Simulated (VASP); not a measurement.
# TbBi (Fm-3m) in VASP: single point with r2SCAN

Aim: the single point of TbBi with r2SCAN.

Everything below comes from runs of VASP 6.6.1. Logs are shortened: lines on timing, memory, paths and dates and some standing lists are left out, and cuts for length are marked.

## (1) Starting point

Symmetry: Fm-3m, No. 225, cubic system. The conventional cell has a = 6.404 Å, b = 6.404 Å, c = 6.404 Å, α = 90.00°, β = 90.00°, γ = 90.00°. Around Tb (site symmetry m-3m) lie 6 Bi at 3.20 Å. Bi (site symmetry m-3m) is surrounded by 6 Tb at 3.20 Å.

The cell was relaxed by an earlier calculation.

## (2) Single point, r2SCAN, collinear spin, typed start

POSCAR

```
TbBi
1.0
    0.0000000000      3.2017770733      3.2017770733
    3.2017770733      0.0000000000      3.2017770733
    3.2017770733      3.2017770733      0.0000000000
Tb Bi
1 1
Direct
    0.0000000000      0.0000000000      0.0000000000
    0.5000000000      0.5000000000      0.5000000000
```

INCAR.step1

```
  PREC = Accurate
  ENCUT = 520
  ISMEAR = -1
  SIGMA = 0.05
  LREAL = False
  LASPH = True
  NELM = 150
  ISPIN = 2
  MAGMOM = 6 0
  LMAXMIX = 6
  NBANDS = 28
  GGA = PE
  ALGO = Normal
  EDIFF = 1E-4
  LWAVE = True
  LCHARG = False
```

INCAR.step2

```
  PREC = Accurate
  ENCUT = 520
  EDIFF = 1E-6
  ISMEAR = -1
  SIGMA = 0.05
  LREAL = False
  LASPH = True
  NELM = 150
  ALGO = Normal
  ISIF = 2
  LWAVE = False
  LCHARG = False
  ISPIN = 2
  MAGMOM = 6 0
  LORBIT = 11
  LMAXMIX = 6
  METAGGA = R2SCAN
  LMIXTAU = True
  NBANDS = 28
  ISTART = 1
```

KPOINTS

```
Automatic mesh
0
Gamma
  9 9 9
```

Potentials or basis: VASP PAW PBE potentials, release 64 (Tb, Bi_d).

The run is started by

```bash
> cat potpaw_PBE.64/Tb/POTCAR potpaw_PBE.64/Bi_d/POTCAR > POTCAR
> cp INCAR.step1 INCAR
> mpirun -np 1 vasp_std > vasp.out
> cp INCAR.step2 INCAR
> mpirun -np 1 vasp_std > vasp.out
```

OUTCAR:

```text
PREC = Accurate
   ENCUT = 520
   EDIFF = 1E-6
   ISMEAR = -1
   LREAL = False
   LASPH = True
   NELM = 150
   ISIF = 2
   ISPIN = 2
   LORBIT = 11
   METAGGA = R2SCAN
   ISTART = 1

 ion  position               nearest neighbor table
   1  0.000  0.000  0.000-   2 3.20   2 3.20   2 3.20   2 3.20   2 3.20   2 3.20
   2  0.500  0.500  0.500-   1 3.20   1 3.20   1 3.20   1 3.20   1 3.20   1 3.20

  LATTYP: Found a face centered cubic cell.
 ALAT       =     6.4035541466

  Lattice vectors:

 A1 = (   0.0000000000,   3.2017770733,   3.2017770733)
 A2 = (   3.2017770733,   0.0000000000,   3.2017770733)
 A3 = (   3.2017770733,   3.2017770733,   0.0000000000)

Analysis of symmetry for initial positions (statically):
=====================================================================
 Subroutine PRICEL returns:
 Original cell was already a primitive cell.

 Routine SETGRP: Setting up the symmetry group for a
 face centered cubic supercell.

 Subroutine GETGRP returns: Found 48 space group operations
 (whereof 48 operations were pure point group operations)
 out of a pool of 48 trial point group operations.

The static configuration has the point symmetry O_h .

Analysis of symmetry for dynamics (positions and initial velocities):
=====================================================================
 Subroutine PRICEL returns:
 Original cell was already a primitive cell.

 Routine SETGRP: Setting up the symmetry group for a
 face centered cubic supercell.

 Subroutine GETGRP returns: Found 48 space group operations
 (whereof 48 operations were pure point group operations)
 out of a pool of 48 trial point group operations.

The dynamic configuration has the point symmetry O_h .

Analysis of structural, dynamic, and magnetic symmetry:
=====================================================================
 Subroutine PRICEL returns:
 Original cell was already a primitive cell.

 Routine SETGRP: Setting up the symmetry group for a
 face centered cubic supercell.

 Subroutine GETGRP returns: Found 48 space group operations
 (whereof 48 operations were pure point group operations)
 out of a pool of 48 trial point group operations.

The overall configuration has the point symmetry O_h .

 Subroutine INISYM returns: Found 48 space group operations
 (whereof 48 operations are pure point group operations),
 and found     1 'primitive' translations

----------------------------------------------------------------------------------------

                                     Primitive cell

  volume of cell :      65.6452

  direct lattice vectors                    reciprocal lattice vectors
     0.000000000  3.201777073  3.201777073    -0.156163277  0.156163277  0.156163277
     3.201777073  0.000000000  3.201777073     0.156163277 -0.156163277  0.156163277
     3.201777073  3.201777073  0.000000000     0.156163277  0.156163277 -0.156163277

  length of vectors
     4.527996561  4.527996561  4.527996561     0.270482730  0.270482730  0.270482730

  position of ions in fractional coordinates (direct lattice)
     0.000000000  0.000000000  0.000000000
     0.500000000  0.500000000  0.500000000

  ion indices of the primitive-cell ions
   primitive index   ion index
                 1           1
                 2           2

----------------------------------------------------------------------------------------

 KPOINTS: Automatic mesh

Automatic generation of k-mesh.
 Grid dimensions read from file:
 generate k-points for:    9    9    9

 Generating k-lattice:

  Cartesian coordinates                     Fractional coordinates (reciprocal lattice)
    -0.017351475  0.017351475  0.017351475     0.111111111  0.000000000  0.000000000
     0.017351475 -0.017351475  0.017351475     0.000000000  0.111111111  0.000000000
     0.017351475  0.017351475 -0.017351475     0.000000000  0.000000000  0.111111111

  Length of vectors
     0.030053637  0.030053637  0.030053637

  Shift w.r.t. Gamma in fractional coordinates (k-lattice)
     0.000000000  0.000000000  0.000000000

 Subroutine IBZKPT returns following result:
 ===========================================

 Found     35 irreducible k-points:

 Following reciprocal coordinates:
            Coordinates               Weight
  0.000000  0.000000  0.000000      1.000000
  0.111111  0.000000  0.000000      8.000000
  0.222222  0.000000  0.000000      8.000000
  0.333333  0.000000  0.000000      8.000000
  0.444444  0.000000  0.000000      8.000000
  0.111111  0.111111  0.000000      6.000000
[... 16 lines left out ...]
 -0.333333  0.333333  0.000000     12.000000
  0.444444  0.444444  0.000000      6.000000
 [... further k-points ...]
   k-points           NKPTS =     35   k-points in BZ     NKDIM =     35   number of bands    NBANDS=     28
   number of dos      NEDOS =    301   number of ions     NIONS =      2
   total plane-waves  NPLWV =  46656
   dimension x,y,z NGX =    36 NGY =   36 NGZ =   36
   dimension x,y,z NGXF=    72 NGYF=   72 NGZF=   72
   ions per type =               1   1
   NGX,Y,Z   is equivalent  to a cutoff of  13.22, 13.22, 13.22 a.u.
   NGXF,Y,Z  is equivalent  to a cutoff of  26.43, 26.43, 26.43 a.u.
 SYSTEM =  unknown system
   PREC   = accura    normal or accurate (medium, high low for compatibility)
   ISTART =      1    job   : 0-new  1-cont  2-samecut
   ICHARG =      0    charge: 1-file 2-atom 10-const
   ISPIN  =      2    spin polarized calculation?
   LNONCOLLINEAR =      F non collinear calculations
   LSORBIT =      F    spin-orbit coupling
   LASPH  =      T    aspherical Exc in radial PAW
   ENCUT  =  520.0 eV  38.22 Ry    6.18 a.u.   8.42  8.42  8.42*2*pi/ulx,y,z
   NELM   =    150;   NELMIN=  2; NELMDL=  0     # of ELM steps
   EDIFF  = 0.1E-05   stopping-criterion for ELM
   LREAL  =      F    real-space projection
   EDIFFG = 0.1E-04   stopping-criterion for IOM
   NSW    =      0    number of steps for IOM
   IBRION =     -1    ionic relax: 0-MD 1-quasi-New 2-CG
   NFREE  =      0    steps in history (QN), initial steepest desc. (CG)
   ISIF   =      2    stress and relaxation
   ISYM   =      2    0-nonsym 1-usesym 2-fastsym
   POTIM  = 0.5000    time-step for ionic-motion
   TEBEG  =    0.0;   TEEND  =   0.0 temperature during run
   PSTRESS=    0.0 pullay stress
   NELECT =      34.0000    total number of electrons
   NUPDOWN=      -1.0000    fix difference up-down
   EMIN   =  10.00;   EMAX   =-10.00  energy-range for DOS
   EFERMI =   0.00;   METHOD = LEGACY
   ISMEAR =    -1;   SIGMA  =   0.05  broadening in eV -4-tet -1-fermi 0-gaus
   EFERMI_NEDOS =   21; number of points for ismear=-14 and -15
   IALGO  =     38    algorithm
   IMIX   =      4    mixing-type and parameters
     AMIX     =   0.40;   BMIX     =  1.00
     AMIX_MAG =   1.60;   BMIX_MAG =  1.00
  volume/ion in A,a.u.               =      32.82       221.50
  Fermi-wavevector in a.u.,A,eV,Ry     =   1.314720  2.484461 23.517528  1.728490
  Thomas-Fermi vector in A             =   2.444953
   LORBIT       =     11    0 simple, 1 ext, 2 COOP (PROOUT), +10 PAW based schemes
   METAGGA = R2SCAN    functional components
   LHFCALC =     F    Hartree Fock is set to
   AEXX    =    0.0000 exact exchange contribution
   IVDW    =     0    specifies the selected vdW correction
   LEPSILON=     F    determine dielectric tensor
   LRPA    =     F    only Hartree local field effects (RPA)
 spin polarized calculation
  energy-cutoff  :      520.00
  volume of cell :       65.65
 maximum number of plane-waves:      1807
 NGX is ok and might be reduce to    36
   NGX = 17   NGY = 17   NGZ = 17

 number of electron      34.0000017 magnetization       5.9654675

 Free energy of the ion-electron system (eV)
  ---------------------------------------------------
  ext. energy  EPLUGINS =         0.00000000
  ---------------------------------------------------
  free energy    TOTEN  =       -99.75851126 eV

  energy without entropy =      -99.75224383  energy(sigma->0) =      -99.75537755

 E-fermi :   4.7577     XC(G=0): -10.5106

 val. band max:        4.7199248695   @ k =   0.1111   0.0000   0.0000
 cond. band min:       4.8524225354   @ k =   0.3333   0.3333   0.0000
 fundamental gap:      0.1324976659
 Fermi energy:         4.7577011169

 spin component 1

 k-point     1 :       0.0000    0.0000    0.0000
  band No.  band energies     occupation
      1     -43.9701      1.00000
      2     -19.7935      1.00000
      3     -19.7934      1.00000
      4     -19.7934      1.00000
      5     -17.7417      1.00000
      6     -17.7417      1.00000
[... 20 lines left out ...]
     27      11.5599      0.00000
     28      16.0614      0.00000
[... 683 lines left out ...]
 k-point    24 :       0.4444    0.4444    0.0000
  band No.  band energies     occupation
      1     -43.9675      1.00000
      2     -19.8552      1.00000
      3     -19.8175      1.00000
      4     -19.8175      1.00000
      5     -17.7342      1.00000
      6     -17.7337      1.00000
[... 20 lines left out ...]
     27      14.8562      0.00000
     28      15.2293      0.00000

 [... further k-points ...]

 spin component 2

 k-point     1 :       0.0000    0.0000    0.0000
  band No.  band energies     occupation
      1     -40.7252      1.00000
      2     -17.7493      1.00000
      3     -17.7493      1.00000
      4     -17.6934      1.00000
      5     -17.6934      1.00000
      6     -17.6934      1.00000
[... 20 lines left out ...]
     27      11.6790      0.00000
     28      16.6902      0.00000
[... 683 lines left out ...]
 k-point    24 :       0.4444    0.4444    0.0000
  band No.  band energies     occupation
      1     -40.7212      1.00000
      2     -17.8134      1.00000
      3     -17.7418      1.00000
      4     -17.6992      1.00000
      5     -17.6822      1.00000
      6     -17.6822      1.00000
[... 20 lines left out ...]
     27      15.4364      0.00000
     28      15.6020      0.00000

 [... further k-points ...]
[... 5 lines left out ...]
  --------------------------------------------------------------------------------------
  -------------------------------------------------------------------------------------
  Total       -0.4450927     -0.4450927     -0.4450927      0.0000000     -0.0000000     -0.0000000
  in kB      -10.8632002    -10.8632002    -10.8632002      0.0000000     -0.0000000     -0.0000000
  external PRESSURE =     -10.8632002 kB  Pullay stress =       0.0000000 kB

 VOLUME and BASIS-vectors are now :
 -----------------------------------------------------------------------------
  energy-cutoff  :      520.00
  volume of cell :       65.65
      direct lattice vectors                 reciprocal lattice vectors
     0.000000000  3.201777073  3.201777073    -0.156163277  0.156163277  0.156163277
     3.201777073  0.000000000  3.201777073     0.156163277 -0.156163277  0.156163277
     3.201777073  3.201777073  0.000000000     0.156163277  0.156163277 -0.156163277

 POSITION                                       TOTAL-FORCE (eV/Angst)
 -----------------------------------------------------------------------------------
      0.00000      0.00000      0.00000         0.000000      0.000000      0.000000
      3.20178      3.20178      3.20178        -0.000000     -0.000000     -0.000000
 -----------------------------------------------------------------------------------
    total drift:                                0.000000      0.000000      0.000000

  FREE ENERGIE OF THE ION-ELECTRON SYSTEM (eV)
  ---------------------------------------------------
  free  energy   TOTEN  =       -99.7585112596 eV

  energy  without entropy=      -99.7522438305  energy(sigma->0) =      -99.75537755

 total charge

# of ion       s       p       d       f       tot
--------------------------------------------------
    1        2.035   5.628   0.459   8.053  16.174
    2        1.387   1.804   9.860   0.000  13.051
--------------------------------------------------
tot          3.422   7.432  10.319   8.053  29.225

 magnetization (x)

# of ion       s       p       d       f       tot
--------------------------------------------------
    1       -0.010  -0.082   0.080   5.800   5.789
    2       -0.005  -0.045   0.004   0.000  -0.047
--------------------------------------------------
tot         -0.014  -0.127   0.083   5.800   5.742
```

It took 10 min on 1 thread of Intel Xeon Platinum 8488C (Sapphire Rapids), shared host; peak memory 0.34 GiB.

Results:

- Free energy: -99.7585 eV
- Pressure: -1.1 GPa
- Band gap on the k mesh: none (metal or under the smearing width)
- Net moment: 5.97 μB per cell
- Site moments: Tb +5.79; Bi -0.05 μB
- Valence electrons inside the program's atomic spheres: Tb 16.17; Bi 13.05

Caveat: the magnetic or orbital state may not be the lowest; the PAW data sets were made with another functional, which shifts forces and pressure a little; spin-orbit coupling is left out, which moves the levels of the heavy elements; without U or exact exchange the f levels are misplaced, which can shift volumes. The state reached can hang on the start; a lower one may exist.
